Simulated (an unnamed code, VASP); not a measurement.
# Two plane-wave programs on BeB3

Contents of INCAR:

```
SYSTEM = BeB3
  ALGO = Fast
  EDIFF = 1E-7
  EDIFFG = -0.04
  ENCUT = 600
  GGA = PE
  IBRION = 2
  ISIF = 3
  ISMEAR = 0
  LASPH = .True.
  LCHARG = .False.
  LREAL = .False.
  LWAVE = .False.
  NELM = 60
  NSW = 90
  PREC = Accurate
  SIGMA = 0.1
```

KPOINTS

```
k-points
0
Gamma
  6 6 6
  0 0 0
```

The input POSCAR:

```
BeB3
1.0
    2.9802289300      0.0000000000      0.0000000000
    0.0000000000      2.9802289300      0.0000000000
    0.0000000000      0.0000000000      2.9802289300
Be B
1 3
Direct
    0.0000000000      0.0000000000      0.0000000000
    0.0000000000      0.5000000000      0.5000000000
    0.5000000000      0.5000000000      0.0000000000
    0.5000000000      0.0000000000      0.5000000000
```

Input for the unnamed code:

```yaml
crystal:
  lattice:
    - [2.98022893, 0.0, 0.0]
    - [0.0, 2.98022893, 0.0]
    - [0.0, 0.0, 2.98022893]
  atoms:
    - { symbol: Be, position: [0.0, 0.0, 0.0] }
    - { symbol: B, position: [0.0, 0.5, 0.5] }
    - { symbol: B, position: [0.5, 0.5, 0.0] }
    - { symbol: B, position: [0.5, 0.0, 0.5] }
basis:
  ecutwfc: 420
kpoints:
  mp_grid: { grid: [6, 6, 6] }
hamiltonian:
  xc: pbe
scf:
  occupations: { method: gaussian, width: 0.1 }
  lower_state_search: "off"
output:
  forces: true
  stress: true
  eigenvalues: true
relax:
  adjacent_minimum: "off"
  f_tol: 0.04
  max_steps: 70
  cell: { stress_tol: 0.4 }
```

Change from the starting cell: species swapped into the CeTl3 type (Pm-3m, No. 221).

Alike in both runs: task relaxation of cell and atoms; functional PBE; k mesh 6 × 6 × 6; occupations gaussian, width 0.1 eV; no spin polarisation.

```csv
,VASP,unnamed code
version,VASP 6.6.1,unnamed code
potentials or method,"VASP PAW PBE potentials, release 64 (Be, B)","scalar-relativistic, plane waves, PAW"
plane-wave cutoff (eV),600,420
valence electrons in the cell,11,11
```

|  | VASP | unnamed code | unnamed code less VASP |
| --- | --- | --- | --- |
| gap on the k mesh at the Fermi level, each at its own relaxed structure (eV) | none | none | - |
| relaxed volume (Å³/atom) | 6.22 | 6.22 | +0.002 |
| relaxed cell length with the largest relative difference (Å) | 2.919 | 2.919 | +0.0003 |
| energy change over the relaxation (meV/atom) | -17 | -17 | -0.2 |

A gap of «none» marks a metal or a gap that the smearing closes.

Time and hardware:

- unnamed code: 2.1 s of wall time on 1 thread of an Intel Xeon Platinum 8375C (Ice Lake), started by `dft run input.yaml --threads 1 --pin off --max-ram 2048MiB --backend cpu --events-out ev --progress --plain --runs-dir out`.

Each time is that of a single run on a shared host, so it is rough. The unnamed code's time covers its whole relaxation, of 5 steps. The unnamed code was a development build. These times show the scale of the cost.
